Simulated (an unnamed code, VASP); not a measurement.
# BAs in two plane-wave programs, part 3 of 3

Wanted: the spread between two codes on one cell, functional and k mesh. The cell is taken from a series of runs on this material, whose earlier steps may have relaxed, scaled, displaced or heated it; both programs get it as it stands.

VASP 6.6.1 and the unnamed code.

So far: unnamed code: zone-centre phonons, PBE, pair 1; VASP: zone-centre phonons, PBE, pair 1; Side by side; Further runs; VASP: zone-centre phonons, PBE, pair 2; the unnamed code: zone-centre phonons, PBE, pair 2.

**8. Comparison**

What differs besides the data sets and the points named for the pairs above, as far as they apply: the data sets hold 18 valence electrons in the unnamed code (on its PAW soft_1 files) and 8 in VASP. Total energies have different zeros and are not compared.

Compared:

```tsv
quantity	unnamed code	VASP	difference
optical mode 1 (cm⁻¹)	170.4	163.3	+4.36 %
optical mode 2 (cm⁻¹)	847.5	856.2	-1.01 %
optical mode 3 (cm⁻¹)	858.8	867.4	-0.99 %
```

Modes are paired by rising frequency, not by their patterns, so a pair may set unlike modes beside each other; they are those without the splitting of longitudinal modes. Where the cell holds vacuum, a pressure given here is an average over it and none of the material.

**9. VASP: zone-centre phonons, PBE, pair 3**

Second derivatives magnify differences that forces hide, and they need a tight electronic threshold.

INCAR

```
SYSTEM = BAs
PREC = Accurate
ENCUT = 500
EDIFF = 1E-08
NELM = 120
ISMEAR = 0
SIGMA = 0.01
LREAL = .FALSE.
ALGO = Normal
GGA = PE
NBANDS = 10
LORBIT = 11
LWAVE = .FALSE.
LCHARG = .FALSE.
ISIF = 2
IBRION = 8
LASPH = .TRUE.
GGA_COMPAT = .FALSE.
EFERMI = MIDGAP
NELMDL = -8
KPAR = 2
```

POSCAR

```
BAs
1.0
    3.3844683208      0.0000000000      0.0000000000
   -1.6922341604      2.8431044779      0.0000000000
    0.0000000000      0.0000000000     23.8000000000
B As
1 1
Direct
    0.3318381384      0.6636762768      0.4201680672
    0.6681618616      0.3363237232      0.4201680672
```

KPOINTS

```
Automatic mesh
0
Gamma
9 9 1
0 0 0
```

The projector-augmented-wave data sets are B and As (PBE family, release 64).

Command:

```bash
$ mpirun -np 2 vasp_std
```

Numbers of over 12 decimals in the logs are rounded to 6 here.

The program printed:

```text
[... set-up lines as in an earlier step ...]
 entering main loop
       N       E                     dE             d eps       ncg     rms          rms(c)
DAV:   1     0.523581445935E+02    0.52358E+02   -0.23506E+03   500   0.495E+02
DAV:   2    -0.617562952115E+01   -0.58534E+02   -0.50520E+02   700   0.890E+01
DAV:   3    -0.113557519410E+02   -0.51801E+01   -0.51746E+01   690   0.380E+01
DAV:   4    -0.114154096188E+02   -0.59658E-01   -0.59650E-01   858   0.463E+00
[...]
DAV:  25    -0.105989038047E+02   -0.96192E-07   -0.65930E-10   588   0.970E-05    0.457E-05
DAV:  26    -0.105989038151E+02   -0.10405E-07   -0.16292E-11   600   0.342E-05    0.628E-06
DAV:  27    -0.105989038171E+02   -0.20066E-08    0.52248E-11   572   0.142E-05
   1 F= -.10598904E+02 E0= -.10598904E+02  d E =0.000000E+00
 Linear response reoptimize wavefunctions to high precision
DAV:   1    -0.105989038173E+02   -0.11568E-09    0.56819E-11   596   0.989E-06
DAV:   2    -0.105989038172E+02    0.36380E-11    0.65592E-11   772   0.122E-06
 Linear response DOF=           6
 Linear response progress:
[...]
RMM:  12    -0.391859813630E-01    0.75611E-07   -0.96414E-09  1095   0.476E-05    0.582E-06
RMM:  13    -0.391859672726E-01    0.14090E-07    0.42067E-09  1096   0.292E-05    0.243E-06
RMM:  14    -0.391859633225E-01    0.39501E-08   -0.19000E-08  1091   0.279E-05    0.120E-06
 first order change of Fermi-energy  -0.51555E-01
 force on displaced ion       2 direction 2 :   0.000 -26.258   0.000
 Linear response progress:
  Degree of freedom:   6/  6
       N       E                     dE             d eps       ncg     rms          rms(c)
RMM:   1    -0.728926677098E-01   -0.72893E-01    0.67727E-02   948   0.114E+00
RMM:   2    -0.735040281658E-01   -0.61136E-03   -0.10519E-03   862   0.184E-01    0.481E-02
RMM:   3    -0.735929250538E-01   -0.88897E-04   -0.86083E-05   938   0.449E-02    0.294E-02
RMM:   4    -0.736751821633E-01   -0.82257E-04   -0.21487E-05   978   0.260E-02    0.501E-03
[...]
RMM:  12    -0.736820894117E-01   -0.69239E-07   -0.16593E-09  1089   0.970E-05    0.126E-05
RMM:  13    -0.736822106084E-01   -0.12120E-06   -0.11530E-09  1084   0.878E-05    0.434E-06
RMM:  14    -0.736822159220E-01   -0.53136E-08   -0.32795E-10  1094   0.378E-05    0.269E-06
 first order change of Fermi-energy   0.30477E-04
 force on displaced ion       2 direction 3 :   0.000  -0.001  -0.926
 Linear response finished
```

OUTCAR, selected parts (step 9):

```text
  Total        0.9575919      2.6457942     -0.0051936      0.0000000      0.0000000      0.0000000
  in kB        6.6993214     18.5099999     -0.0363343      0.0000000      0.0000000      0.0000000
  external PRESSURE =       8.3909957 kB  Pullay stress =       0.0000000 kB

 POSITION                                       TOTAL-FORCE (eV/Angst)
 -----------------------------------------------------------------------------------
      0.00000      1.88690     10.00000        -0.000000     -0.007307      0.000000
      1.69223      0.95620     10.00000         0.000000      0.007307      0.000000
 -----------------------------------------------------------------------------------
    total drift:                               -0.000000      0.000016     -0.000002

[... 1 part as in an earlier step ...]

[... 1 further part left out ...]
```

**10. The unnamed code: zone-centre phonons, PBE, pair 3**

The same cell, functional and mesh now go to the unnamed code, which takes its cutoff from its data sets.

The cell is taken from a series of runs on this material, whose earlier steps may have relaxed, scaled, displaced or heated it; both programs get it as it stands.

input.yaml

```yaml
crystal:
  lattice:
    - [3.3844683208, 0.0, 0.0]
    - [-1.6922341604, 2.8431044779, 0.0]
    - [0.0, 0.0, 23.8]
  atoms:
    - { symbol: B, position: [0.3318381384, 0.6636762768, 0.4201680672] }
    - { symbol: As, position: [0.6681618616, 0.3363237232, 0.4201680672] }
  periodic: [true, true, false]
kpoints:
  mp_grid: { grid: [9, 9, 1] }
hamiltonian:
  xc: pbe
  pseudopotentials: { kind: paw, paw: { folder: soft_1 } }
scf:
  occupations: { method: fixed }
output:
  eigenvalues: true
phonons:
  method: dfpt
```

Command:

```bash
$ dft run input.yaml --threads 4 --pin off --max-ram 16384MiB --backend cpu --events-out ev --progress --plain --runs-dir out
```

The program printed:

```text
[...]
Crystal: 2 atoms, lattice volume = 229.013 Å³
Basis set: ecut = 420 eV, 4539 PW (Γ), exchange–correlation on 48×48×320 points (8 copies of the dense FFT grid, shifted against one another)
Bands: 13, of which v1, the nominal top of the filled ones, is band 9 counted from 1 (8 counted from 0)
Symmetry: 4 space group operations
[...]
k-point 24: bands = [... 5 lower, -17.0116, -11.6588, -9.6392, -6.7325, -2.0336, 0.8851 (0.8851°), 1.3331, 2.0843]
  ° read free of the cell's end (the report's vacuum.weakly_bound_levels)
[...]
ASR residual: 4.023e-5 → 0.000e0 eV/Å²; symmetrization residual: 2.530e-6 eV/Å²
[...]
ASR residual per site (eV/Å²): 4.02e-5 2.20e-5
  Γ frequencies (cm⁻¹): 0.00 0.00 0.00 170.35 845.78 860.55
[...]
[key lines of the parts left out:]
SCF converged after 9 iterations
Free energy (F): -5011.311697 eV
Fermi energy:    -4.841396 eV
```

The job ended after 11 s (4 threads of Arm Neoverse V2, shared host; peak memory 0.7 GiB).

**11. Side by side**

What differs besides the data sets and the points named for the pairs above, as far as they apply: the data sets hold 18 valence electrons in the unnamed code (on its PAW soft_1 files) and 8 in VASP. Total energies have different zeros and are not compared.

The two programs side by side:

```tsv
quantity	unnamed code	VASP	difference
optical mode 1 (cm⁻¹)	170.3	163.2	+4.36 %
optical mode 2 (cm⁻¹)	845.8	854.4	-1.01 %
optical mode 3 (cm⁻¹)	860.5	869.2	-0.99 %
```

Modes are paired by rising frequency, not by their patterns, so a pair may set unlike modes beside each other; they are those without the splitting of longitudinal modes. Where the cell holds vacuum, a pressure given here is an average over it and none of the material.

**12. What came out**

```yaml
r_m_s_difference_of_the_optical_zone_centre_modes_each_program_s_sorted_by_frequency_zone_centre_phonons_pbe_pair_1: 9.8 cm⁻¹
difference_in_optical_mode_1_zone_centre_phonons_pbe_pair_1: +7.7 %
r_m_s_difference_of_the_optical_zone_centre_modes_each_program_s_sorted_by_frequency_zone_centre_phonons_pbe_pair_2: 8.2 cm⁻¹
difference_in_optical_mode_1_zone_centre_phonons_pbe_pair_2: +4.4 %
r_m_s_difference_of_the_optical_zone_centre_modes_each_program_s_sorted_by_frequency_zone_centre_phonons_pbe_pair_3: 8.1 cm⁻¹
difference_in_optical_mode_1_zone_centre_phonons_pbe_pair_3: +4.4 %
```

What this shows: The r.m.s. difference of the optical zone-centre modes, each program's sorted by frequency is 9.8 cm⁻¹ (zone-centre phonons, PBE, pair 1). The data sets hold unlike numbers of valence electrons (18 in the unnamed code and 8 in VASP), so part of the differences may come from the potentials. Among the rows given in per cent, the largest difference of the zone-centre phonons, PBE, pair 1 pair is in optical mode 1, +7.7 %. Zone-centre phonons, PBE, pair 1, VASP with the data sets B and As_d and a cutoff of 600 eV: the difference in optical mode 1 goes from 7.7 to -4.4 %; the difference in optical mode 2 to 3 goes from -1.0 to 0.38 %. Among the rows given in per cent, the largest difference of the zone-centre phonons, PBE, pair 2 pair is in optical mode 1, +4.4 %. Among the rows given in per cent, the largest difference of the zone-centre phonons, PBE, pair 3 pair is in optical mode 1, +4.4 %. 3 further pairs of this series are not shown here. How closely two codes agree says nothing of how well the functional describes the real material.

[Lines on the potential files, build, host, timing and source positions are cut from VASP's logs without a mark.]

[Logs are printed without paths, hosts, clocks, repeated set-up lines and the standing remarks that a program may print on its own settings, such as how far it seeks lower states.]

[Hosts, paths, dates, database ids (printed as entryN), source tags and the programs' standing remarks are cut or masked in the printed files.]

[VASP runs that did not converge can be left out without a line of their own.]
